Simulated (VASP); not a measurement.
```
Si
1.0
    3.86684     0.00000     0.00000
   -1.93342     3.34878     0.00000
    0.00000     0.00000    30.88999
Si
10
Direct
  0.00000   0.00000   0.30836
  0.33333   0.66667   0.28280
  0.66667   0.33333   0.41057
  0.00000   0.00000   0.38501
  0.33333   0.66667   0.51278
  0.66667   0.33333   0.48722
  0.00000   0.00000   0.61499
  0.33333   0.66667   0.58943
  0.66667   0.33333   0.71720
  0.00000   0.00000   0.69164
```

Computed with PBE GGA, VASP's PBE PAW potentials (set 64) (plane waves; VASP). Run with PREC = Normal, EDIFF = 1E-5, 400 eV cut-off, 8×8×1 Γ-centred mesh, first-order Methfessel-Paxton smearing of 0.10 eV, potentials Si.

**Question.** The ions are relaxed. Which structure does the run end with?

**Answer.** 
```
Si
1.0
    3.86684     0.00000     0.00000
   -1.93342     3.34878     0.00000
    0.00000     0.00000    30.88999
Si
10
Direct
  0.00000   0.00000   0.30812
  0.33333   0.66667   0.28764
  0.66667   0.33333   0.41041
  0.00000   0.00000   0.38541
  0.33333   0.66667   0.51270
  0.66667   0.33333   0.48730
  0.00000   0.00000   0.61459
  0.33333   0.66667   0.58959
  0.66667   0.33333   0.71236
  0.00000   0.00000   0.69188
```

**Question.** How much energy does the relaxation gain?

**Answer.** The energy (σ→0) changes by -11.3 meV/atom, in 15 ionic steps.

The cell is a thin slab with vacuum, built from Si (diamond): (111) face, unreconstructed (1×1), run without spin polarisation and with the cell held fixed. The real surface reconstructs into larger surface cells, which this 1×1 cell can't show.
